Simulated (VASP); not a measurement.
These are modified Becke-Johnson potential (mBJ), VASP's PBE PAW potentials (set 64) (plane waves; VASP) values and carry that method's errors.

Input for VASP

File KPOINTS:
```
Automatic mesh
0
Gamma
4 4 4
0 0 0
```

### POSCAR
```
Ge7Si
1
    5.7058038968     0.0000000000     0.0000000000
    0.0000000000     5.7058038968     0.0000000000
    0.0000000000     0.0000000000     5.7058038968
Ge Si
7 1
Direct
  0.0032111479   0.9967888521   0.9967888521
  0.2500000000   0.2500000000   0.2500000000
  0.4967888521   0.5032111479   0.9967888521
  0.7500000000   0.7500000000   0.2500000000
  0.4967888521   0.9967888521   0.5032111479
  0.7500000000   0.2500000000   0.7500000000
  0.0032111479   0.5032111479   0.5032111479
  0.2500000000   0.7500000000   0.7500000000
```

### INCAR
```
SYSTEM = Ge7Si
PREC = Accurate; ENCUT = 400; LREAL = .FALSE.
LASPH = .TRUE.
EDIFF = 1E-6; NELM = 200; ALGO = Normal
LMAXMIX = 4; LMIXTAU = .TRUE.
ISMEAR = 0; SIGMA = 0.05
METAGGA = MBJ
ISIF = 0
LWAVE = .FALSE.; LCHARG = .FALSE.
```

POTCAR, in this order: Ge_d Si (PBE.64 set). Program: vasp_std. Read from the step before: WAVECAR.

The resulting files:

File OSZICAR:
```
       N       E                     dE             d eps       ncg     rms          rms(c)
DAV:   1     0.788520625694E+03    0.78852E+03   -0.12283E+01  1494   0.268E+01    0.367E+00
DAV:   2     0.788305268841E+03   -0.21536E+00   -0.51900E+00  1236   0.105E+01    0.288E+00
DAV:   3     0.789624626320E+03    0.13194E+01   -0.33864E-01  1454   0.361E+00    0.199E+00
DAV:   4     0.792278867910E+03    0.26542E+01   -0.50080E-01  1308   0.420E+00    0.448E-01
DAV:   5     0.792357198802E+03    0.78331E-01   -0.25374E-01  1248   0.371E+00    0.316E-01
DAV:   6     0.792656201263E+03    0.29900E+00   -0.43175E-02  1220   0.247E+00    0.151E-01
DAV:   7     0.792781009085E+03    0.12481E+00   -0.86324E-03  1538   0.780E-01    0.113E-01
DAV:   8     0.792880065644E+03    0.99057E-01   -0.25235E-03  1662   0.311E-01    0.518E-02
DAV:   9     0.792931294508E+03    0.51229E-01   -0.15697E-03  1280   0.196E-01    0.232E-02
DAV:  10     0.792918018002E+03   -0.13277E-01   -0.37978E-04  1432   0.121E-01    0.149E-02
DAV:  11     0.792933901839E+03    0.15884E-01   -0.95065E-05  1324   0.808E-02    0.602E-03
DAV:  12     0.792936008316E+03    0.21065E-02   -0.40298E-05  1304   0.640E-02    0.364E-03
DAV:  13     0.792939824390E+03    0.38161E-02   -0.66396E-06  1060   0.328E-02    0.235E-03
DAV:  14     0.792937729962E+03   -0.20944E-02   -0.26151E-06  1050   0.101E-02    0.874E-04
DAV:  15     0.792937845174E+03    0.11521E-03   -0.63587E-07   808   0.671E-03    0.731E-04
DAV:  16     0.792937914233E+03    0.69059E-04   -0.32145E-07   724   0.373E-03    0.525E-04
DAV:  17     0.792937542385E+03   -0.37185E-03   -0.18454E-07   700   0.466E-03    0.274E-04
DAV:  18     0.792937528130E+03   -0.14255E-04   -0.38734E-08   700   0.160E-03    0.266E-04
DAV:  19     0.792937521267E+03   -0.68634E-05   -0.96182E-09   685   0.868E-04    0.285E-04
DAV:  20     0.792937540252E+03    0.18985E-04   -0.17495E-09   685   0.921E-04    0.307E-04
DAV:  21     0.792937597095E+03    0.56843E-04   -0.52446E-10   685   0.885E-04    0.360E-04
DAV:  22     0.792937196201E+03   -0.40089E-03   -0.21652E-08   685   0.973E-03    0.172E-04
DAV:  23     0.792937109160E+03   -0.87041E-04   -0.11365E-08   660   0.142E-03    0.238E-04
DAV:  24     0.792937107981E+03   -0.11798E-05   -0.37860E-09   655   0.960E-04    0.214E-04
DAV:  25     0.792937106597E+03   -0.13833E-05   -0.12524E-09   655   0.273E-04    0.224E-04
DAV:  26     0.792937091352E+03   -0.15245E-04   -0.60642E-10   655   0.695E-04    0.209E-04
DAV:  27     0.792937186282E+03    0.94930E-04   -0.10934E-09   655   0.299E-03    0.105E-04
DAV:  28     0.792937245001E+03    0.58720E-04   -0.10554E-09   640   0.151E-03    0.594E-05
DAV:  29     0.792937244404E+03   -0.59782E-06   -0.11998E-09   640   0.352E-04
   1 F= 0.79293724E+03 E0= 0.79293724E+03  d E =-.152140E-13
```

### OUTCAR
```
------------------------ aborting loop because EDIFF is reached ----------------------------------------
  volume of cell :      185.76
      direct lattice vectors                 reciprocal lattice vectors
     5.705803897  0.000000000  0.000000000     0.175260142  0.000000000  0.000000000
     0.000000000  5.705803897  0.000000000     0.000000000  0.175260142  0.000000000
     0.000000000  0.000000000  5.705803897     0.000000000  0.000000000  0.175260142
 POSITION                                       TOTAL-FORCE (eV/Angst)
 -----------------------------------------------------------------------------------
      0.01832      5.68748      5.68748         0.108063     -0.108063     -0.108063
      1.42645      1.42645      1.42645         0.000000     -0.000000     -0.000000
      2.83458      2.87122      5.68748        -0.108063      0.108063     -0.108063
      4.27935      4.27935      1.42645         0.000000     -0.000000     -0.000000
      2.83458      5.68748      2.87122        -0.108063     -0.108063      0.108063
      4.27935      1.42645      4.27935         0.000000     -0.000000     -0.000000
      0.01832      2.87122      2.87122         0.108063      0.108063      0.108063
      1.42645      4.27935      4.27935         0.000000     -0.000000     -0.000000
 -----------------------------------------------------------------------------------
    total drift:                               -0.000000     -0.000000     -0.000000
  FREE ENERGIE OF THE ION-ELECTRON SYSTEM (eV)
  ---------------------------------------------------
  free  energy   TOTEN  =       792.9372444036 eV

  energy  without entropy=      792.9372444036  energy(sigma->0) =      792.93724440

     CMBJ =    1.0000

     CMBJA=   -0.0120

     CMBJB=    1.0230

     CMBJE=    0.5000

    CMBJ =    1.2054
```
(Selected blocks of OUTCAR.)

OUTCAR:
```
 val. band max:        4.6643274655   @ k =   0.0000   0.0000   0.0000

 cond. band min:       5.3595178686   @ k =   0.5000   0.5000   0.5000


 Fermi energy:         4.9152617353

 k-point     1 :       0.0000    0.0000    0.0000
  band No.  band energies     occupation
      1     -20.3351      2.00000
      2     -20.3351      2.00000
      3     -20.3351      2.00000
      4     -20.3215      2.00000
      5     -20.3215      2.00000
      6     -20.3215      2.00000
      7     -20.2695      2.00000
      8     -20.2695      2.00000
      9     -20.2695      2.00000
     10     -20.2471      2.00000
     11     -20.2471      2.00000
     12     -20.2418      2.00000
     13     -20.2064      2.00000
     14     -20.2064      2.00000
     15     -20.1601      2.00000
     16     -20.1601      2.00000
     17     -20.1601      2.00000
     18     -20.1493      2.00000
     19     -20.1360      2.00000
     20     -20.1360      2.00000
     21     -20.1360      2.00000
     22     -20.1276      2.00000
     23     -20.1276      2.00000
     24     -20.1016      2.00000
     25     -20.0923      2.00000
     26     -20.0923      2.00000
     27     -20.0923      2.00000
     28     -20.0599      2.00000
     29     -20.0599      2.00000
     30     -20.0577      2.00000
     31     -20.0577      2.00000
     32     -20.0577      2.00000
     33     -20.0362      2.00000
     34     -20.0362      2.00000
     35     -20.0362      2.00000
     36      -7.5437      2.00000
     37      -3.8549      2.00000
     38      -3.8548      2.00000
     39      -3.8548      2.00000
     40      -3.7910      2.00000
     41      -3.7910      2.00000
     42      -3.4181      2.00000
     43       1.7710      2.00000
     44       1.7710      2.00000
     45       1.7710      2.00000
     46       1.9065      2.00000
     47       1.9065      2.00000
     48       1.9065      2.00000
     49       4.6643      2.00000
     50       4.6643      2.00000
     51       4.6643      2.00000
...
```

mBJ is a potential without an energy functional, so only the levels count.

The cell's shape comes from a PBE relaxation.
